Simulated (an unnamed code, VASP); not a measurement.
# Cross-check of SrO between VASP and the unnamed code, part 3 of 3

Wanted: the spread between two codes on one cell, functional and k mesh. The cell is taken from a series of runs on this material, whose earlier steps may have relaxed, scaled, displaced or heated it; both programs get it as it stands.

VASP 6.6.1 and the unnamed code.

So far: The structure; the unnamed code: zone-centre phonons, PBEsol; VASP: zone-centre phonons, PBEsol.

**3. VASP: zone-centre phonons, PBEsol (continued)**

Level of this step: PBEsol; plane waves and PAW (O, Sr_sv) (VASP).

Numbers of over 12 decimals in the logs are rounded to 6 here.

Parts of OUTCAR (step 3):

```text
ion  position               nearest neighbor table
   1  0.500  0.500  0.229-   4 2.44   3 2.50   3 2.50   3 2.50   3 2.50
   2  0.000  0.000  0.309-   3 2.44   4 2.50   4 2.50   4 2.50   4 2.50
   3  0.000  0.000  0.225-   2 2.44   1 2.50   1 2.50   1 2.50   1 2.50   4 3.57   4 3.57   4 3.57
                             4 3.57
   4  0.500  0.500  0.313-   1 2.44   2 2.50   2 2.50   2 2.50   2 2.50   3 3.57   3 3.57   3 3.57
                             3 3.57

  LATTYP: Found a simple tetragonal cell.
 ALAT       =     3.5351396808
 C/A-ratio  =     8.1920302945

 Subroutine GETGRP returns: Found 16 space group operations
 (whereof  8 operations were pure point group operations)

The static configuration has the point symmetry C_4v.
 The point group associated with its full space group is D_4h.

 Found     15 irreducible k-points:

   k-points           NKPTS =     15   k-points in BZ     NKDIM =     15   number of bands    NBANDS=     22

   dimension x,y,z NGX =    28 NGY =   28 NGZ =  240
   dimension x,y,z NGXF=    56 NGYF=   56 NGZF=  480

   ENCUT  =  600.0 eV  44.10 Ry    6.64 a.u.   7.06  7.06 57.84*2*pi/ulx,y,z

   NELECT =      32.0000    total number of electrons

 k-points in reciprocal lattice and weights: Automatic mesh
   0.00000000  0.00000000  0.00000000       0.016
   0.12500000  0.00000000  0.00000000       0.062
   0.25000000  0.00000000  0.00000000       0.062
   0.37500000  0.00000000  0.00000000       0.062
   0.50000000  0.00000000  0.00000000       0.031
   0.12500000  0.12500000  0.00000000       0.062
   0.25000000  0.12500000  0.00000000       0.125
   0.37500000  0.12500000  0.00000000       0.125
   0.50000000  0.12500000  0.00000000       0.062
[...]
0.50000000  0.37500000  0.00000000       0.062
   0.50000000  0.50000000  0.00000000       0.016

 average (electrostatic) potential at core
       1 -74.7056       2 -74.7056       3 -40.3827       4 -40.3827

  Total        0.3281494      0.3281494      0.1324955      0.0000000      0.0000000      0.0000000
  in kB        1.4526833      1.4526833      0.5865439      0.0000000      0.0000000      0.0000000
  external PRESSURE =       1.1639702 kB  Pullay stress =       0.0000000 kB

  energy-cutoff  :      600.00
  volume of cell :      361.92
      direct lattice vectors                 reciprocal lattice vectors
     2.499721241  2.499721241  0.000000000     0.200022303  0.200022303  0.000000000
    -2.499721241  2.499721241  0.000000000    -0.200022303  0.200022303  0.000000000
     0.000000000  0.000000000 28.959971360     0.000000000  0.000000000  0.034530421

 POSITION                                       TOTAL-FORCE (eV/Angst)
 -----------------------------------------------------------------------------------
      0.00000      2.49972      6.62686        -0.000000     -0.000000     -0.029530
      0.00000      0.00000      8.95314         0.000000      0.000000      0.029530
      0.00000      0.00000      6.51739        -0.000000     -0.000000     -0.054777
      0.00000      2.49972      9.06261         0.000000      0.000000      0.054777
 -----------------------------------------------------------------------------------
    total drift:                               -0.000000      0.000000     -0.000005

 MACROSCOPIC STATIC DIELECTRIC TENSOR (including local field effects in DFT)
 ------------------------------------------------------
           1.562507     0.000000     0.000000
           0.000000     1.562507     0.000000
           0.000000     0.000000     1.203383
 ------------------------------------------------------

 PIEZOELECTRIC TENSOR (including local field effects)  for field in x, y, z        (C/m^2)
          XX          YY          ZZ          XY          YZ          ZX
  --------------------------------------------------------------------------------
  x     0.00000     0.00000     0.00000     0.00000     0.00000     0.00000
  y     0.00000     0.00000     0.00000     0.00000     0.00000     0.00000
  z     0.00000     0.00000    -0.00000     0.00000     0.00000     0.00000

 BORN EFFECTIVE CHARGES (including local field effects) (in |e|, cummulative output)
 ---------------------------------------------------------------------------------
 ion    1
    1    -2.52054     0.00000     0.00000
    2     0.00000    -2.52054    -0.00000
    3     0.00000     0.00000    -0.61176
 ion    2
    1    -2.52054     0.00000     0.00000
    2     0.00000    -2.52054     0.00000
    3     0.00000     0.00000    -0.61176
 ion    3
    1     2.52054     0.00000     0.00000
    2     0.00000     2.52054     0.00000
    3     0.00000     0.00000     0.61176
 ion    4
    1     2.52054     0.00000     0.00000
    2     0.00000     2.52054     0.00000
    3     0.00000     0.00000     0.61176

 Eigenvectors and eigenvalues of the dynamical matrix
 ----------------------------------------------------

   1 f  =   12.226057 THz    76.818579 2PiTHz  407.817350 cm-1    50.562884 meV
             X         Y         Z           dx          dy          dz
      0.000000  2.499721  6.626861     0.000000   -0.000000    0.650194
      0.000000  0.000000  8.953139     0.000000   -0.000000    0.650194
      0.000000  0.000000  6.517389     0.000000   -0.000000   -0.277934
      0.000000  2.499721  9.062611    -0.000000    0.000000   -0.277934

   2 f  =    9.338814 THz    58.677499 2PiTHz  311.509303 cm-1    38.622214 meV
             X         Y         Z           dx          dy          dz
      0.000000  2.499721  6.626861    -0.000000    0.000000    0.701358
      0.000000  0.000000  8.953139     0.000000   -0.000000   -0.701358
      0.000000  0.000000  6.517389    -0.000000    0.000000   -0.089983
      0.000000  2.499721  9.062611     0.000000    0.000000    0.089983

   3 f  =    8.073999 THz    50.730430 2PiTHz  269.319605 cm-1    33.391360 meV
             X         Y         Z           dx          dy          dz
      0.000000  2.499721  6.626861    -0.535702   -0.413428    0.000000
      0.000000  0.000000  8.953139     0.535702    0.413428   -0.000000
      0.000000  0.000000  6.517389     0.162435    0.125359   -0.000000
      0.000000  2.499721  9.062611    -0.162435   -0.125359    0.000000

   4 f  =    8.073999 THz    50.730430 2PiTHz  269.319605 cm-1    33.391360 meV
             X         Y         Z           dx          dy          dz
      0.000000  2.499721  6.626861     0.413428   -0.535702    0.000000
      0.000000  0.000000  8.953139    -0.413428    0.535702   -0.000000
      0.000000  0.000000  6.517389    -0.125359    0.162435    0.000000
      0.000000  2.499721  9.062611     0.125359   -0.162435   -0.000000

   5 f  =    7.775925 THz    48.857575 2PiTHz  259.376923 cm-1    32.158625 meV
             X         Y         Z           dx          dy          dz
      0.000000  2.499721  6.626861     0.493314   -0.424065   -0.000000
      0.000000  0.000000  8.953139     0.493314   -0.424065    0.000000
      0.000000  0.000000  6.517389    -0.210167    0.180665   -0.000000
      0.000000  2.499721  9.062611    -0.210167    0.180665    0.000000

   6 f  =    7.775925 THz    48.857575 2PiTHz  259.376923 cm-1    32.158625 meV
             X         Y         Z           dx          dy          dz
      0.000000  2.499721  6.626861     0.424065    0.493314    0.000000
      0.000000  0.000000  8.953139     0.424065    0.493314   -0.000000
      0.000000  0.000000  6.517389    -0.180665   -0.210167   -0.000000
      0.000000  2.499721  9.062611    -0.180665   -0.210167    0.000000

   7 f  =    5.390630 THz    33.870326 2PiTHz  179.812054 cm-1    22.293843 meV
             X         Y         Z           dx          dy          dz
      0.000000  2.499721  6.626861     0.000000   -0.000000    0.089983
      0.000000  0.000000  8.953139     0.000000   -0.000000   -0.089983
      0.000000  0.000000  6.517389    -0.000000    0.000000    0.701358
      0.000000  2.499721  9.062611     0.000000   -0.000000   -0.701358

   8 f  =    3.247678 THz    20.405764 2PiTHz  108.330884 cm-1    13.431312 meV
             X         Y         Z           dx          dy          dz
      0.000000  2.499721  6.626861     0.019116    0.204290    0.000000
      0.000000  0.000000  8.953139    -0.019116   -0.204290    0.000000
      0.000000  0.000000  6.517389     0.063042    0.673740   -0.000000
      0.000000  2.499721  9.062611    -0.063042   -0.673740    0.000000

   9 f  =    3.247678 THz    20.405764 2PiTHz  108.330884 cm-1    13.431312 meV
             X         Y         Z           dx          dy          dz
      0.000000  2.499721  6.626861     0.204290   -0.019116   -0.000000
      0.000000  0.000000  8.953139    -0.204290    0.019116   -0.000000
      0.000000  0.000000  6.517389     0.673740   -0.063042   -0.000000
      0.000000  2.499721  9.062611    -0.673740    0.063042   -0.000000

  10 f/i=    0.001434 THz     0.009009 2PiTHz    0.047828 cm-1     0.005930 meV
             X         Y         Z           dx          dy          dz
      0.000000  2.499721  6.626861     0.000000   -0.000000    0.277934
      0.000000  0.000000  8.953139     0.000000   -0.000000    0.277934
      0.000000  0.000000  6.517389     0.000000   -0.000000    0.650194
      0.000000  2.499721  9.062611     0.000000   -0.000000    0.650194

  11 f/i=    0.008508 THz     0.053459 2PiTHz    0.283805 cm-1     0.035187 meV
             X         Y         Z           dx          dy          dz
      0.000000  2.499721  6.626861    -0.105826   -0.256147   -0.000000
      0.000000  0.000000  8.953139    -0.105826   -0.256147   -0.000000
      0.000000  0.000000  6.517389    -0.248399   -0.601238   -0.000000
      0.000000  2.499721  9.062611    -0.248399   -0.601238   -0.000000

  12 f/i=    0.008508 THz     0.053459 2PiTHz    0.283805 cm-1     0.035187 meV
             X         Y         Z           dx          dy          dz
      0.000000  2.499721  6.626861     0.256147   -0.105826   -0.000000
      0.000000  0.000000  8.953139     0.256147   -0.105826   -0.000000
      0.000000  0.000000  6.517389     0.601238   -0.248399   -0.000000
      0.000000  2.499721  9.062611     0.601238   -0.248399   -0.000000

 MACROSCOPIC STATIC DIELECTRIC TENSOR IONIC CONTRIBUTION
 ------------------------------------------------------
           1.901944    -0.000000    -0.000000
           0.000000     1.901944    -0.000000
          -0.000000    -0.000000     0.045216
 ------------------------------------------------------

 ELASTIC MODULI CONTR FROM IONIC RELAXATION (kBar)
 Direction    XX          YY          ZZ          XY          YZ          ZX
 --------------------------------------------------------------------------------
 XX         -19.5032    -19.5032    -57.5918      0.0000     -0.0000     -0.0000
 YY         -19.5032    -19.5032    -57.5918      0.0000     -0.0000     -0.0000
 ZZ         -57.5918    -57.5918   -190.3146      0.0000     -0.0000     -0.0000
 XY           0.0000      0.0000      0.0000      0.0000      0.0000      0.0000
 YZ          -0.0000     -0.0000     -0.0000      0.0000    -62.3330     -0.0000
 ZX          -0.0000     -0.0000     -0.0000      0.0000     -0.0000    -64.7414
 --------------------------------------------------------------------------------

 PIEZOELECTRIC TENSOR IONIC CONTR  for field in x, y, z        (C/m^2)
          XX          YY          ZZ          XY          YZ          ZX
  --------------------------------------------------------------------------------
  x    -0.00000    -0.00000    -0.00000     0.00000     0.00000     0.00000
  y    -0.00000    -0.00000    -0.00000     0.00000     0.00000     0.00000
  z     0.00000     0.00000     0.00000     0.00000     0.00000     0.00000
```

**4. Differences**

Known differences besides the potentials themselves: fixed occupations in the unnamed code, narrow Gaussian smearing in VASP; the unnamed code cuts the interaction across the vacuum, VASP repeats the sheet without a dipole correction; VASP's response is taken on the typed mesh, the unnamed code refines its own for the field response alone; the cutoff is 420 eV in the unnamed code and 600 eV in VASP; the unnamed code makes its cores anew for this functional, VASP keeps those of its PBE data sets. Total energies have different zeros and are not compared.

Compared:

| quantity | unnamed code | VASP | difference |
| --- | --- | --- | --- |
| optical mode 1 to 2 (cm⁻¹) | 107.8 | 108.3 | -0.53 % |
| optical mode 3 (cm⁻¹) | 176.7 | 179.8 | -1.74 % |
| optical mode 4 to 5 (cm⁻¹) | 249.5 | 259.4 | -3.80 % |
| optical mode 6 to 7 (cm⁻¹) | 259.0 | 269.3 | -3.82 % |
| optical mode 8 (cm⁻¹) | 309.2 | 311.5 | -0.73 % |
| optical mode 9 (cm⁻¹) | 413.1 | 407.8 | +1.30 % |

Not compared: the dielectric constant (it scales with the vacuum, whose height the programs need not share). Modes are paired by rising frequency, not by their patterns, so a pair may set unlike modes beside each other; they are those without the splitting of longitudinal modes. Where the cell holds vacuum, a pressure given here is an average over it and none of the material.

**5. Outcome**

| Quantity | Value |
| --- | --- |
| r.m.s. difference of the optical zone-centre modes, each program's sorted by frequency (zone-centre phonons, PBEsol) | 7.1 cm⁻¹ |
| difference in optical mode 6 to 7 (zone-centre phonons, PBEsol) | -3.8 % |

What this shows: The r.m.s. difference of the optical zone-centre modes, each program's sorted by frequency is 7.1 cm⁻¹ (zone-centre phonons, PBEsol). Among the rows given in per cent, the largest difference of the zone-centre phonons, PBEsol pair is in optical mode 6 to 7, -3.8 %. How closely two codes agree says nothing of how well the functional describes the real material.

Wall times of the underlying runs (PBEsol, SrO, 4 atoms, k-mesh 8×8×1), on shared hosts:

| program | run | cutoff | hardware | wall time |
| --- | --- | --- | --- | --- |
| VASP | DFPT phonons and dielectric response | 600 eV | 2 MPI ranks of Intel Xeon Platinum 8488C (Sapphire Rapids) | not given |
| unnamed code | DFPT phonons | 420 eV | 8 threads of Arm Neoverse V1 | 34 s |

[Lines on the potential files, build, host, timing and source positions are cut from VASP's logs without a mark.]

[Logs are printed without paths, hosts, clocks, repeated set-up lines and the standing remarks that a program may print on its own settings, such as how far it seeks lower states.]

[Hosts, paths, dates, database ids (printed as entryN), source tags and the programs' standing remarks are cut or masked in the printed files.]

[VASP runs that did not converge can be left out without a line of their own.]
